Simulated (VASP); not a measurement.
Computed with RPBE GGA, VASP's PBE PAW potentials (set 64) (plane waves; VASP).

The input files of a VASP run:

### POSCAR
```
Cr
5.8086670
  0.5000000051   0.0000000000   0.0000000000
  0.0000000000   0.5000000051   0.0000000000
  0.0000000000   0.0000000000   0.5000000051
Cr
2
Cartesian
  0.0000000000   0.0000000000   0.0000000000
  0.2500000026   0.2500000026   0.2500000026
```

**INCAR**
```
# general
SYSTEM =Cr
PREC   =Accurate
ENCUT  =520
LREAL  =.FALSE.
LASPH  =.TRUE.
ICHARG =11

# electronic loop
EDIFF  =1E-7
NELM   =100
ALGO   =Normal
LMAXMIX=4

# smearing
ISMEAR =0
SIGMA  =0.05

# functional
GGA    =RP

# spin
ISPIN  =2
MAGMOM =1.5 -1.5

# output
LWAVE  =.FALSE.
LCHARG =.FALSE.
LORBIT =11
```

File KPOINTS:
```
k-points along high-symmetry lines
15
Line-mode
Reciprocal
  0.000000   0.000000   0.000000 ! GAMMA
  0.000000   0.500000   0.000000 ! X

  0.000000   0.500000   0.000000 ! X
  0.500000   0.500000   0.000000 ! M

  0.500000   0.500000   0.000000 ! M
  0.000000   0.000000   0.000000 ! GAMMA

  0.000000   0.000000   0.000000 ! GAMMA
  0.500000   0.500000   0.500000 ! R

  0.500000   0.500000   0.500000 ! R
  0.000000   0.500000   0.000000 ! X

  0.500000   0.500000   0.500000 ! R
  0.500000   0.500000   0.000000 ! M
```

POTCAR, in this order: Cr_pv (PBE.64 set). Program: vasp_std. Read from the step before: CHGCAR.

What VASP printed:

### OSZICAR
```
       N       E                     dE             d eps       ncg     rms          rms(c)
DAV:   1     0.229282532868E+03    0.22928E+03   -0.14492E+04  5768   0.181E+03
DAV:   2    -0.108029194315E+02   -0.24009E+03   -0.23820E+03  6328   0.493E+02
DAV:   3    -0.179343159322E+02   -0.71314E+01   -0.70541E+01  7184   0.984E+01
DAV:   4    -0.180594525510E+02   -0.12514E+00   -0.12499E+00  7504   0.121E+01
DAV:   5    -0.180628829711E+02   -0.34304E-02   -0.34244E-02  8288   0.143E+00
DAV:   6    -0.180629586955E+02   -0.75724E-04   -0.75723E-04  7744   0.161E-01
DAV:   7    -0.180629596735E+02   -0.97800E-06   -0.97778E-06  7576   0.153E-02
DAV:   8    -0.180629596926E+02   -0.19068E-07   -0.19118E-07  4576   0.167E-03
   1 F= -.18062960E+02 E0= -.18062563E+02  d E =-.793877E-03  mag=    -0.0000
```

**OUTCAR**
```



 magnetization (x)

# of ion       s       p       d       tot
------------------------------------------
    1        0.010   0.023   1.404   1.437
    2       -0.010  -0.023  -1.404  -1.437
--------------------------------------------------
tot          0.000   0.000   0.000   0.000
```
(Selected blocks of OUTCAR.)

OUTCAR:
```
 val. band max:       10.5798236556   @ k =   0.4286   0.4286   0.0000

 cond. band min:      10.6156045670   @ k =   0.1429   0.5000   0.1429



 spin component 1

 k-point     1 :       0.0000    0.0000    0.0000
  band No.  band energies     occupation
      1     -33.4764      1.00000
      2     -33.4764      1.00000
      3     -33.4764      1.00000
      4     -31.8259      1.00000
      5     -31.8259      1.00000
      6     -31.8259      1.00000
      7       2.6418      1.00000
      8       6.3563      1.00000
      9       6.3563      1.00000
     10       9.4010      1.00000
     11       9.4010      1.00000
     12       9.4010      1.00000
     13      11.5786      0.00000
     14      11.5786      0.00000
     15      12.9122      0.00000
     16      12.9122      0.00000

 k-point     2 :       0.0000    0.0357    0.0000
  band No.  band energies     occupation
      1     -33.4775      1.00000
      2     -33.4757      1.00000
      3     -33.4757      1.00000
      4     -31.8282      1.00000
      5     -31.8263      1.00000
      6     -31.8263      1.00000
      7       2.6685      1.00000
      8       6.3697      1.00000
      9       6.3706      1.00000
     10       9.3984      1.00000
     11       9.3984      1.00000
     12       9.4087      1.00000
     13      11.5607      0.00000
     14      11.5854      0.00000
     15      12.8774      0.00000
     16      12.8788      0.00000

 k-point     3 :       0.0000    0.0714    0.0000
  band No.  band energies     occupation
      1     -33.4809      1.00000
      2     -33.4738      1.00000
      3     -33.4738      1.00000
      4     -31.8352      1.00000
      5     -31.8275      1.00000
      6     -31.8275      1.00000
      7       2.7485      1.00000
      8       6.4097      1.00000
      9       6.4128      1.00000
     10       9.3910      1.00000
     11       9.3910      1.00000
     12       9.4319      1.00000
...
```

The density is held fixed in this step, so its total energy and stress have no physical meaning. The site moments and the Fermi level are also taken from the k-points of the path alone, so the moments of the antiferromagnet should be read from the self-consistent run on a full mesh. Cr is a metal here: band 13 is filled at some k-points and empty at others. The "val. band max" and "cond. band min" are only the levels nearest the Fermi level on this path, not the edges of a gap.

The compound is Cr in the bcc, AFM order structure. It was relaxed first.
